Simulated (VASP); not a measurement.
The input files of a VASP run:

File KPOINTS:
```
Automatic mesh
0
Gamma
9 9 5
0 0 0
```

INCAR:
```
SYSTEM = Tb
PREC = Accurate
ENCUT = 400
EDIFF = 1E-6
NELM = 100
ALGO = Normal
LREAL = .FALSE.
LASPH = .TRUE.
ISMEAR = 1
SIGMA = 0.1
GGA = PE
LMAXMIX = 6
LWAVE = .FALSE.
LCHARG = .FALSE.
ISIF = 2
IBRION = 0
NSW = 3
TEBEG = 300
```

File POSCAR:
```
Tb
1
    1.8360000000    -3.1800450000     0.0000000000
    1.8360000000     3.1800450000     0.0000000000
    0.0000000000     0.0000000000     5.8038000000
Tb
2
Direct
  0.3333330000   0.6666670000   0.2500000000
  0.6666670000   0.3333330000   0.7500000000
```

POTCAR, in this order: Tb_3 (PBE.64 set). Program: vasp_std.

The resulting files:

standard output:
```
 POSCAR found type information on POSCAR Tb
 POSCAR found :  1 types and       2 ions
 Reading from existing POTCAR

 -----------------------------------------------------------------------------
|                                                                             |
|     EEEEEEE  RRRRRR   RRRRRR   OOOOOOO  RRRRRR      ###     ###     ###     |
|     E        R     R  R     R  O     O  R     R     ###     ###     ###     |
|     E        R     R  R     R  O     O  R     R     ###     ###     ###     |
|     EEEEE    RRRRRR   RRRRRR   O     O  RRRRRR       #       #       #      |
|     E        R   R    R   R    O     O  R   R                               |
|     E        R    R   R    R   O     O  R    R      ###     ###     ###     |
|     EEEEEEE  R     R  R     R  OOOOOOO  R     R     ###     ###     ###     |
|                                                                             |
|     Fatal error! IBRION=0, but no entry for POTIM on file INCAR. MUST       |
|     be specified!                                                           |
|                                                                             |
|       ---->  I REFUSE TO CONTINUE WITH THIS SICK JOB ... BYE!!! <----       |
|                                                                             |
 -----------------------------------------------------------------------------
```

Task: From input and log, find the fault in this run and mend it.

Result: The cause: molecular dynamics (IBRION = 0) was asked for without POTIM. VASP stops with an error: Fatal error! IBRION=0, but no entry for POTIM on file INCAR. MUST be specified! ----> I REFUSE TO CONTINUE WITH THIS SICK JOB ... BYE!!! <---- To mend it, set POTIM to the time step in fs (1 to 2 fs suits most solids). The plain static run on this cell (PBE GGA, plane waves, VASP's PBE PAW potentials (set 64)) converges, and its OSZICAR ends with
```
   1 F= -.90991074E+01 E0= -.91001170E+01  d E =0.302893E-02
```

The crystal is elemental Tb, a metal, in the hcp structure. The cell was not relaxed at this level. The 4f electrons are frozen in the core of the lanthanide potential, so the 4f levels and their magnetism are missing, and the run is not spin-polarised.
